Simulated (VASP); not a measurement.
Wanted: the native input for a VASP 6.6.1 run.

| Quantity | Value |
| --- | --- |
| Task | single point |
| Functional | PBEsol |
| Dispersion | D3(BJ) |
| Potentials or basis | VASP PAW PBE potentials, release 64 (S, W_sv, Se) |
| Cutoff | 520 eV |
| k mesh | 12 × 12 × 1 |
| Occupations | gaussian, width 0.04 eV |
| Spin | no spin polarisation |
| Dipole correction | yes |
| Further INCAR settings | ALGO = Fast; EDIFF = 1e-07; NBANDS = 20 |

The structure of WSeS lies in POSCAR:

```
WSeS
1.0
    3.1489957537      0.0000000000      0.0000000000
   -1.5744978769      2.7271103191      0.0000000000
    0.0000000000      0.0000000000     24.5200000000
S W Se
1 1 1
Direct
    0.0000000000      0.0000000000      0.5529830092
    0.3333333333      0.6666666667      0.6160451798
    0.0000000000      0.0000000000      0.6864299484
```

The cell was built by a generator and needn't be a form met in nature.

The input as run:

INCAR

```
SYSTEM = WSeS
PREC = Accurate
ENCUT = 520
EDIFF = 1E-7
ISMEAR = 0
SIGMA = 0.04
LREAL = .FALSE.
LASPH = .TRUE.
NELM = 100
ALGO = Fast
ISIF = 2
LWAVE = .FALSE.
LCHARG = .TRUE.
LDIPOL = .TRUE.
IDIPOL = 3
DIPOL = 0.5 0.5 0.618
GGA = PS
IVDW = 12
LELF = .TRUE.
LVHAR = .TRUE.
LVACPOTAV = .TRUE.
NBANDS = 20
```

KPOINTS

```
Automatic mesh
0
G
  12 12 1
  0 0 0
```

Potentials or basis: VASP PAW PBE potentials, release 64 (S, W_sv, Se).

Command:

```console
$ cat potpaw_PBE.64/S/POTCAR potpaw_PBE.64/W_sv/POTCAR potpaw_PBE.64/Se/POTCAR > POTCAR
$ mpirun -np 1 vasp_std > vasp.out
```

It gave:

The largest force is 0.139 eV/Å, the band gap on the k mesh is 1.75 eV, indirect (least direct gap 2.09 eV) and the dispersion energy per atom is -0.278 eV. The ionisation potential of the upper face is 5.04 eV.

Caveat: the PAW data sets were made with another functional, which shifts forces and pressure a little; spin-orbit coupling is left out, which moves the levels of the heavy elements.

Run time: 120 s on 1 thread of Intel(R) Xeon(R) Platinum 8488C (Sapphire Rapids), on a shared host, peak memory 0.37 GiB.
